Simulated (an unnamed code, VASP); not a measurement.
# Zn2W (Zn2W in the AlB2 type) in two plane-wave programs, part 2 of 2

Aim: how closely do two programs agree when they are given the same cell, functional and k mesh? The cell is generated by rule, not measured, and may not be a known phase. The cell is taken from a series of runs on this material, whose earlier steps may have relaxed, scaled, displaced or heated it; both programs get it as it stands.

VASP 6.6.1 and the unnamed code.

So far: The starting structure; VASP: zone-centre phonons, PBE.

### 3. The unnamed code: zone-centre phonons, PBE

Level of this step: the unnamed code beside VASP: Kohn-Sham DFT, plane waves, PBE (unnamed code).

The unnamed code runs on its PAW soft_1 files.

The same cell, functional, mesh and smearing now go to the unnamed code, which takes its cutoff from its data sets.

input.yaml reads:

```yaml
crystal:
  lattice:
    - [4.2899918283, 3.3478e-06, 0.0]
    - [-2.1449988135, 3.7152402314, 0.0]
    - [0.0, 0.0, 2.7628422975]
  atoms:
    - { symbol: W, position: [0.0, 0.0, 0.0] }
    - { symbol: Zn, position: [0.3333333333, 0.6666666667, 0.5] }
    - { symbol: Zn, position: [0.6666666667, 0.3333333333, 0.5] }
kpoints:
  mp_grid: { grid: [4, 4, 6] }
hamiltonian:
  xc: pbe
  pseudopotentials: { kind: paw, paw: { folder: soft_1 } }
scf:
  occupations: { method: methfessel_paxton, width: 0.2 }
output:
  eigenvalues: true
phonons:
  method: dfpt
  qmesh: [2, 2, 2]
  temperatures: { t_max: 1000, t_step: 50 }
  qpath:
    path:
      - [[0.0, 0.0, 0.0], [0.5, 0.0, 0.0], [0.33333333, 0.33333333, 0.0], [0.0, 0.0, 0.0], [0.0, 0.0, 0.5], [0.5, 0.0, 0.5], [0.33333333, 0.33333333, 0.5], [0.0, 0.0, 0.5]]
      - [[0.5, 0.0, 0.5], [0.5, 0.0, 0.0]]
      - [[0.33333333, 0.33333333, 0.5], [0.33333333, 0.33333333, 0.0]]
    npoints: 10
  electrical_resistivity:
    mesh: [8, 8, 12]
    temperatures: [20.0, 50.0, 77.0, 100.0, 150.0, 200.0, 300.0, 400.0, 600.0, 800.0]
  superconductivity: { mesh: [8, 8, 12], eliashberg_equations: false }
  electron_occupations: "off"
```

The run is started by

```bash
$ dft run input.yaml --threads 4 --pin off --max-ram 12288MiB --backend cpu --events-out ev --progress --plain --runs-dir out
```

Numbers of over 12 decimals in the logs are rounded to 6 here.

The log of the run:

```text
Warning: phonons: the dynamical matrix that this run interpolates holds no multipole term above the dipole-dipole one, and a site of this crystal is no centre of inversion, so its interpolated transverse optical and acoustic branches and sound speeds can stay off near Gamma, and the density of states and the thermodynamics with them. What a run solves at a wave vector of phonons.qpoints, Gamma apart, where the deck admits one, is free of this, and under fd what a larger phonons.supercell samples
Engine: dft, x86_64-unknown-linux-gnu
Pseudopotentials: kind: paw
Pseudopotential: W, paw, valence charge 14, recommended cutoff 420 eV (normal), soft_1/W.paw
Pseudopotential: Zn, paw, valence charge 12, recommended cutoff 420 eV (normal), soft_1/Zn.paw
Functional definition: PBE
  parameter kappa = 0.804
  parameter beta = 0.066725
  exchange = pbe_x(kappa = kappa, mu = beta*pi^2/3)
  correlation = pbe_c(beta = beta)
Crystal: 3 atoms, lattice volume = 44.035 Å³
Basis set: ecut = 420 eV, 879 PW (Γ), exchange–correlation on 60×60×40 points (8 copies of the dense FFT grid, shifted against one another)
Bands: 23, of which v1, the nominal top of the filled ones, is band 19 counted from 1 (18 counted from 0)
Symmetry: 24 space group operations
k-points: 16 of 96
Non-local potential: W, projectors of the file, l = 0: 3, l = 1: 2, l = 2: 2, l = 3: 1
Non-local potential: Zn, projectors of the file, l = 0: 2, l = 1: 2, l = 2: 3, l = 3: 1
PAW form: soft (Blöchl's): semilocal exchange-correlation on the pseudo side does not see the compensation charge
PAW one-centre angular grid: W, 590 points (default); XC on 64 Gauss nodes
PAW one-centre angular grid: Zn, 590 points (default); XC on 64 Gauss nodes
Initial density: superposition of atomic densities (chi_scale 0.1, normalization cell, long waves kept (reshape's long-wave potential 0.00 eV rms))
Initial wavefunctions: pseudopotential atomic-orbital guess
Functional: x = pbe(κ = 0.804, μ = 0.219515), c = pbe(β = 0.066725)
SCF iter   1: F=—  HF=-17023.613708 eV  |F-HF|=—  |Δ(HF+E_count)|=         —  Δρ=6.44e-2  dr2=2.71e0  ethr=3.10e-3  ⟨swp⟩=5.4  Hψ=1771  notcnv=0
preconditioner: auto → none  [metal: Δε(μ)=0.101 eV  Ē_g=9.221 eV  σ=0.200 eV  W_gap=0.41  n_scr=8 (ndim 8)  ℏωp=30.6 eV  f_vac=0.000  D(μ)=2.40/eV (n_scr^D=26)  sad-step TF]
SCF iter   2: F=—  HF=-17023.003211 eV  |F-HF|=—  |Δ(HF+E_count)|=   6.10e-1  S|Δr|=    0.00e0  Δρ=3.13e-2  dr2=5.46e-1  ethr=3.10e-3  ⟨swp⟩=2.0  Hψ=588  notcnv=0  defer=1
SCF iter   3: F=—  HF=-17022.857845 eV  |F-HF|=—  |Δ(HF+E_count)|=   1.45e-1  S|Δr|=    0.00e0  Δρ=4.56e-3  dr2=5.22e-3  ethr=1.44e-3  ⟨swp⟩=2.0  Hψ=696  notcnv=0  defer=1
SCF iter   4: F=—  HF=-17022.858113 eV  |F-HF|=—  |Δ(HF+E_count)|=   2.68e-4  S|Δr|=    0.00e0  Δρ=1.46e-3  dr2=8.90e-4  ethr=1.37e-5  ⟨swp⟩=2.0  Hψ=741  notcnv=0  defer=1
SCF iter   5: F=—  HF=-17022.857927 eV  |F-HF|=—  |Δ(HF+E_count)|=   1.86e-4  S|Δr|=    0.00e0  Δρ=5.70e-4  dr2=7.58e-5  ethr=2.34e-6  ⟨swp⟩=2.0  Hψ=625  notcnv=0  defer=1
SCF iter   6: F=—  HF=-17022.857895 eV  |F-HF|=—  |Δ(HF+E_count)|=   3.23e-5  S|Δr|=    0.00e0  Δρ=8.85e-5  dr2=1.14e-6  ethr=2.00e-7  ⟨swp⟩=2.0  Hψ=590  notcnv=0  defer=1
SCF iter   7: F=—  HF=-17022.857909 eV  |F-HF|=—  |Δ(HF+E_count)|=   1.43e-5  S|Δr|=    0.00e0  Δρ=2.05e-5  dr2=1.09e-7  ethr=2.99e-9  ⟨swp⟩=2.3  Hψ=667  notcnv=0  defer=1
SCF iter   8: F=—  HF=-17022.857909 eV  |F-HF|=—  |Δ(HF+E_count)|=   9.01e-9  S|Δr|=    0.00e0  Δρ=2.88e-6  dr2=8.32e-10  ethr=2.87e-10  ⟨swp⟩=2.8  Hψ=611  notcnv=0  defer=1
SCF iter   9: F=-17022.857909 eV  HF=-17022.857909 eV  |F-HF|=0.00e0  |Δ(HF+E_count)|=  5.86e-10  S|Δr|=    0.00e0  Δρ=1.56e-7  dr2=5.64e-12  ethr=1.00e-12  ⟨swp⟩=5.4  Hψ=2172  notcnv=0
SCF 1 converged in 9 iterations: F = -17022.857909 eV  dr2 = 5.64e-12
  greatest PAW one-centre occupation: 0.999 electrons in one spin orbital (limit 2), on the W atom at site 0 (counted from 0), in its partial waves of l = 0
Initial density: read from a saved state, or passed on in memory by an earlier SCF of this step, an earlier step, the calling program or the single point that the run made first
iter 1 solved again at ethr=3.80e-8 eV; its pass at ethr=3.10e-3 eV (dr2=1.44e-5 eV) is discarded
SCF iter   1: F=—  HF=-17022.857908 eV  |F-HF|=—  |Δ(HF+E_count)|=         —  Δρ=3.02e-7  dr2=1.42e-11  ethr=3.80e-8  ⟨swp⟩=3.4  Hψ=2804  notcnv=0
eigensolver tolerance schedule: the retry pair's looser diagonalisation over-reported the residual by 1018296.67 of it (diagonalisation noise at an unbounded share of the residual, at the tolerance the schedule requests for it); recorded, not acted on — ethr = c·dr2/N_el stays at c = 1.0e-1
preconditioner: auto → none  [metal: Δε(μ)=0.061 eV  Ē_g=8.681 eV  σ=0.200 eV  W_gap=0.25  n_scr=8 (ndim 8)  ℏωp=30.6 eV  f_vac=0.000  D(μ)=4.18/eV (n_scr^D=56)]
[...]
k-point 1: bands = [... 15 lower, 13.0883, 13.0883, 13.5257, 15.9034, 15.9034, 17.6984, 20.8499, 21.1288]
  k-point 2: bands = [... 15 lower, 14.0502, 14.2497, 14.2497, 14.5670, 14.5670, 18.8559, 19.2761, 20.7149]
  k-point 15: bands = [... 15 lower, 11.6629, 13.0632, 13.7927, 14.7064, 16.3317, 17.6262, 18.9081, 19.4793]
--- Phonons (Γ-DFPT): 4 representative perturbations + reference (Σ response iterations 18) ---
  ASR residual: 8.194e-5 → 0.000e0 eV/Å²; symmetrization residual: 3.220e-7 eV/Å²
[...]
scattering by harmonic phonons alone, with no dipole-dipole term; scattering by other electrons, impurities, surfaces and spin disorder is left out, and so is spin–orbit coupling
  the resistivity is that of a variational response, whose dependence on the energy is improved iteratively
  at the Fermi level of each mesh (of a tensor a third of its trace):
           mesh   spin    states/(eV spin)  plasma energy (eV)         λ      λ_tr    ħω_log (meV)
         8×8×12                     1.1755              4.6924    0.6111    0.6833          10.357
          4×4×6                     1.0760              4.9518    0.5370    0.6576          10.635
  resistivity on the deck's mesh, µΩ·cm:
     T (K)       trace/3  mesh converged            xx            yy            zz    lowest order   relaxation time
     20.00     2.1482e-1              no     2.6365e-1     2.6365e-1     1.1716e-1       3.9497e-1         2.2046e-1
     50.00      3.6461e0              no      4.3274e0      4.3274e0      2.2835e0        4.2878e0          3.6041e0
     77.00      7.7039e0              no      9.1555e0      9.1555e0      4.8007e0        8.4727e0          7.6365e0
    100.00      1.1088e1              no      1.3182e1      1.3182e1      6.9007e0        1.1982e1          1.1009e1
    150.00      1.8141e1              no      2.1563e1      2.1563e1      1.1297e1        1.9377e1          1.8038e1
    200.00      2.4972e1              no      2.9681e1      2.9681e1      1.5554e1        2.6593e1          2.4844e1
    300.00      3.8476e1              no      4.5767e1      4.5767e1      2.3894e1        4.0926e1          3.8299e1
    400.00      5.2045e1              no      6.1996e1      6.1996e1      3.2144e1        5.5393e1          5.1823e1
    600.00      7.9443e1              no      9.4940e1      9.4940e1      4.8449e1        8.4840e1          7.9136e1
    800.00      1.0649e2              no      1.2764e2      1.2764e2      6.4205e1        1.1427e2          1.0612e2
  mean free path at 20 K (of a tensor a third of its trace): 810 nm by what each carries, 526 by the Fermi surface alone
  Hall coefficient in a weak field at 20 K (a third of the trace): 1.757e-10 m³/C (how far it moves between the two finest meshes is not known); by each state's relaxation time: 1.632e-10 m³/C; by a constant relaxation time: 1.396e-11 m³/C
  mean free path at 50 K (of a tensor a third of its trace): 37.4 nm by what each carries, 30.2 by the Fermi surface alone
  Hall coefficient in a weak field at 50 K (a third of the trace): 8.405e-11 m³/C (how far it moves between the two finest meshes is not known); by each state's relaxation time: 8.328e-11 m³/C; by a constant relaxation time: 1.233e-11 m³/C
  mean free path at 77 K (of a tensor a third of its trace): 16.7 nm by what each carries, 14.3 by the Fermi surface alone
  Hall coefficient in a weak field at 77 K (a third of the trace): 5.629e-11 m³/C (how far it moves between the two finest meshes is not known); by each state's relaxation time: 5.688e-11 m³/C; by a constant relaxation time: 1.186e-11 m³/C
  mean free path at 100 K (of a tensor a third of its trace): 11.4 nm by what each carries, 9.95 by the Fermi surface alone
  Hall coefficient in a weak field at 100 K (a third of the trace): 4.838e-11 m³/C (how far it moves between the two finest meshes is not known); by each state's relaxation time: 4.904e-11 m³/C; by a constant relaxation time: 1.180e-11 m³/C
  mean free path at 150 K (of a tensor a third of its trace): 6.84 nm by what each carries, 6.08 by the Fermi surface alone
  Hall coefficient in a weak field at 150 K (a third of the trace): 4.323e-11 m³/C (how far it moves between the two finest meshes is not known); by each state's relaxation time: 4.379e-11 m³/C; by a constant relaxation time: 1.213e-11 m³/C
  mean free path at 200 K (of a tensor a third of its trace): 4.93 nm by what each carries, 4.42 by the Fermi surface alone
  Hall coefficient in a weak field at 200 K (a third of the trace): 4.248e-11 m³/C (how far it moves between the two finest meshes is not known); by each state's relaxation time: 4.292e-11 m³/C; by a constant relaxation time: 1.299e-11 m³/C
  mean free path at 300 K (of a tensor a third of its trace): 3.18 nm by what each carries, 2.87 by the Fermi surface alone
  Hall coefficient in a weak field at 300 K (a third of the trace): 4.429e-11 m³/C (how far it moves between the two finest meshes is not known); by each state's relaxation time: 4.455e-11 m³/C; by a constant relaxation time: 1.630e-11 m³/C
  mean free path at 400 K (of a tensor a third of its trace): 2.34 nm by what each carries, 2.12 by the Fermi surface alone
  Hall coefficient in a weak field at 400 K (a third of the trace): 4.808e-11 m³/C (how far it moves between the two finest meshes is not known); by each state's relaxation time: 4.821e-11 m³/C; by a constant relaxation time: 2.125e-11 m³/C
  mean free path at 600 K (of a tensor a third of its trace): 1.54 nm by what each carries, 1.39 by the Fermi surface alone
  Hall coefficient in a weak field at 600 K (a third of the trace): 5.833e-11 m³/C (how far it moves between the two finest meshes is not known); by each state's relaxation time: 5.831e-11 m³/C; by a constant relaxation time: 3.318e-11 m³/C
  mean free path at 800 K (of a tensor a third of its trace): 1.16 nm by what each carries, 1.04 by the Fermi surface alone
  Hall coefficient in a weak field at 800 K (a third of the trace): 6.972e-11 m³/C (how far it moves between the two finest meshes is not known); by each state's relaxation time: 6.954e-11 m³/C; by a constant relaxation time: 4.511e-11 m³/C
  the resistivity times a path that all electrons share, by the Fermi surface of the deck's mesh alone (a third of the trace): 1.111e-15 Ω·m²
  not converged in the mesh (λ; λ_tr; the resistivity at 20 K by 30.88 %; the resistivity at 50 K by 28.78 %; the resistivity at 77 K by 29.96 %; the resistivity at 100 K by 30.27 %; the resistivity at 150 K by 30.40 %; the resistivity at 200 K by 30.39 %; the resistivity at 300 K by 30.39 %; the resistivity at 400 K by 30.39 %; the resistivity at 600 K by 30.10 %; the resistivity at 800 K by 29.13 %): between neighb [...]
  vibrations of 8 cells: unjudged by the run; compare a larger repeat
  the changes of the potential over all sites missed a rigid shift's by 0.00 % (the site terms' by 0.02 %)
  between the force constants' wavevectors the phonons are obtained by Fourier interpolation alone: phonons.electron_occupations is off
[the section on superconductivity is kept apart]
```

It took 79 s on 4 threads of Intel Xeon Platinum 8259CL at 2.50GHz (Skylake/Cascade Lake), shared host; peak memory 0.69 GiB.

### 4. Side by side

Known differences besides the potentials themselves: VASP's run holds the zone centre alone; the data sets hold 38 valence electrons in the unnamed code (on its PAW soft_1 files) and 30 in VASP; the cutoff is 420 eV in the unnamed code and 600 eV in VASP. Total energies have different zeros and are not compared.

The two programs side by side:

```csv
quantity,unnamed code,VASP,difference
optical mode 1 (cm⁻¹),88.4,84.2,+5.08 %
optical mode 2 (cm⁻¹),129.4,128.3,+0.88 %
optical mode 3 to 4 (cm⁻¹),164.2,163.3,+0.53 %
optical mode 5 to 6 (cm⁻¹),235.3,237.3,-0.85 %
```

Modes are paired by rising frequency, not by their patterns, so a pair may set unlike modes beside each other; they are those without the splitting of longitudinal modes.

### 5. VASP: single point, PBE

A single point takes one fixed geometry, so differences don't come from the geometry; what else differs is listed under the comparison. The cell compared in this pair holds 46.03 Å³, against 44.04 Å³ for the pair before.

INCAR reads:

```
SYSTEM = Zn2W
PREC = Accurate
ENCUT = 600
EDIFF = 1E-06
NELM = 120
ISMEAR = 0
SIGMA = 0.1
LREAL = .FALSE.
ALGO = Normal
GGA = PE
NBANDS = 21
LASPH = .TRUE.
LORBIT = 11
LWAVE = .FALSE.
LCHARG = .FALSE.
ISIF = 2
GGA_COMPAT = .FALSE.
```

POSCAR reads:

```
Zn2W
1.0
    3.6991700000      0.0000000000      0.0000000000
   -1.8495900000      3.2035800000      0.0000000000
    0.0000000000      0.0000000000      3.8841300000
W Zn
1 2
Direct
    0.0000000000      0.0000000000      0.0000000000
    0.3333333333      0.6666666667      0.5000000000
    0.6666666667      0.3333333333      0.5000000000
```

KPOINTS reads:

```
Automatic mesh
0
Gamma
6 6 6
0 0 0
```

The projector-augmented-wave data sets are W and Zn (PBE family, release 64).

The run is started by

```bash
$ mpirun -np 1 vasp_std
```

The log of the run:

```text
[... set-up lines as in an earlier step ...]
 entering main loop
       N       E                     dE             d eps       ncg     rms          rms(c)
DAV:   1     0.172215011597E+03    0.17222E+03   -0.15961E+04  1200   0.217E+03
DAV:   2    -0.820256343302E+00   -0.17304E+03   -0.16592E+03  1206   0.384E+02
DAV:   3    -0.132919492213E+02   -0.12472E+02   -0.12049E+02  1356   0.107E+02
DAV:   4    -0.135485062054E+02   -0.25656E+00   -0.25564E+00  1256   0.140E+01
[...]
DAV:  10    -0.121519182664E+02   -0.23652E-04   -0.78261E-04  1231   0.241E-01    0.703E-02
DAV:  11    -0.121519236829E+02   -0.54165E-05   -0.21953E-05  1336   0.387E-02    0.225E-02
DAV:  12    -0.121519245226E+02   -0.83963E-06   -0.23078E-06  1096   0.298E-02
   1 F= -.12151925E+02 E0= -.12145708E+02  d E =-.124337E-01
```

From OUTCAR (step 5):

```text
  Total        5.0409158      5.0409310     -7.0900084     -0.0000079      0.0000000      0.0000000
  in kB      175.4633460    175.4638726   -246.7878140     -0.0002739      0.0000000      0.0000000
  external PRESSURE =      34.7131349 kB  Pullay stress =       0.0000000 kB

 POSITION                                       TOTAL-FORCE (eV/Angst)
 -----------------------------------------------------------------------------------
      0.00000      0.00000      0.00000        -0.000000     -0.000000      0.000000
     -0.00000      2.13572      1.94206         0.000000      0.000000      0.000000
      1.84958      1.06786      1.94206         0.000000     -0.000000      0.000000
 -----------------------------------------------------------------------------------
    total drift:                                0.000000      0.000000      0.000000

  FREE ENERGIE OF THE ION-ELECTRON SYSTEM (eV)
  ---------------------------------------------------
  free  energy   TOTEN  =       -12.1519245226 eV

  energy  without entropy=      -12.1394908264  energy(sigma->0) =      -12.14570767

[... 3 further parts left out ...]
[key lines of the parts left out:]
E-fermi :   4.3447
```

The run ends at a pressure of 3.47 GPa.

### 6. The unnamed code: single point, PBE

The same cell, functional, mesh and smearing now go to the unnamed code, which takes its cutoff from its data sets.

The cell is taken from a series of runs on this material, whose earlier steps may have relaxed, scaled, displaced or heated it; both programs get it as it stands.

input.yaml reads:

```yaml
crystal:
  lattice:
    - [3.69917, 0.0, 0.0]
    - [-1.84959, 3.20358, 0.0]
    - [0.0, 0.0, 3.88413]
  atoms:
    - { symbol: W, position: [0.0, 0.0, 0.0] }
    - { symbol: Zn, position: [0.33333333, 0.66666667, 0.5] }
    - { symbol: Zn, position: [0.66666667, 0.33333333, 0.5] }
kpoints:
  mp_grid: { grid: [6, 6, 6] }
hamiltonian:
  xc: pbe
  pseudopotentials: { kind: paw, paw: { folder: soft_1 } }
scf:
  occupations: { method: gaussian, width: 0.1 }
output:
  forces: true
  stress: true
  eigenvalues: true
```

The run is started by

```bash
$ dft run input.yaml --threads 4 --pin off --max-ram 12288MiB --backend cpu --events-out ev --progress --plain --runs-dir out
```

The log of the run:

```text
[...]
Crystal: 3 atoms, lattice volume = 46.029 Å³
Basis set: ecut = 420 eV, 889 PW (Γ), exchange–correlation on 50×50×54 points (8 copies of the dense FFT grid, shifted against one another)
Bands: 23, of which v1, the nominal top of the filled ones, is band 19 counted from 1 (18 counted from 0)
Symmetry: 24 space group operations
[...]
k-points: 28 of 216
[...]
--- Band table (eV; the first three rows and the last of 28) ---
  k-point 0: bands = [... 15 lower, 12.8557, 13.4227, 13.4227, 15.0214, 15.1645, 15.1645, 20.4588, 21.5149]
  k-point 1: bands = [... 15 lower, 12.0536, 13.6251, 13.6251, 14.6770, 14.9649, 14.9649, 21.0770, 21.0770]
  k-point 2: bands = [... 15 lower, 10.0965, 14.0862, 14.0862, 14.6283, 14.6283, 14.8600, 20.0276, 20.0276]
  k-point 27: bands = [... 15 lower, 9.6181, 12.4521, 12.7215, 12.7215, 15.6370, 16.3767, 18.2665, 18.2665]
[key lines of the parts left out:]
SCF converged after 10 iterations
Free energy (F): -17020.999471 eV
Fermi energy:    14.635524 eV
P = ⅓ Tr σ = 3.3729 GPa (33.729 kbar)
```

The job ended after 4.9 s (4 threads of Intel Xeon Platinum 8259CL at 2.50GHz (Skylake/Cascade Lake), shared host; peak memory 0.41 GiB).

The run ends at a pressure of 3.37 GPa.

### 7. Comparison

What differs besides the data sets and the points named for the pairs above, as far as they apply: the data sets hold 38 valence electrons in the unnamed code (on its PAW soft_1 files) and 30 in VASP. Total energies have different zeros and are not compared.

Both answers:

| quantity | unnamed code | VASP | difference |
| --- | --- | --- | --- |
| pressure (GPa) | 3.37 | 3.47 | -0.10 |

### 8. Outcome

- r.m.s. difference of the optical zone-centre modes, each program's sorted by frequency (zone-centre phonons, PBE): 2.2 cm⁻¹
- difference in optical mode 1 (zone-centre phonons, PBE): +5.1 %
- difference in pressure (single point, PBE): -0.098 GPa

In words: The difference in pressure is -0.098 GPa (single point, PBE), within the 1 GPa picked in this series as the mark of a large difference. The data sets hold unlike numbers of valence electrons (38 in the unnamed code and 30 in VASP), so part of the differences may come from the potentials. Among the rows given in per cent, the largest difference of the zone-centre phonons, PBE pair is in optical mode 1, +5.1 %. How closely two codes agree says nothing of how well the functional describes the real material.

[Lines on the potential files, build, host, timing and source positions are cut from VASP's logs without a mark.]

[Logs are printed without paths, hosts, clocks, repeated set-up lines and the standing remarks that a program may print on its own settings, such as how far it seeks lower states.]

[Hosts, paths, dates, database ids (printed as entryN), source tags and the programs' standing remarks are cut or masked in the printed files.]

[VASP runs that did not converge can be left out without a line of their own.]
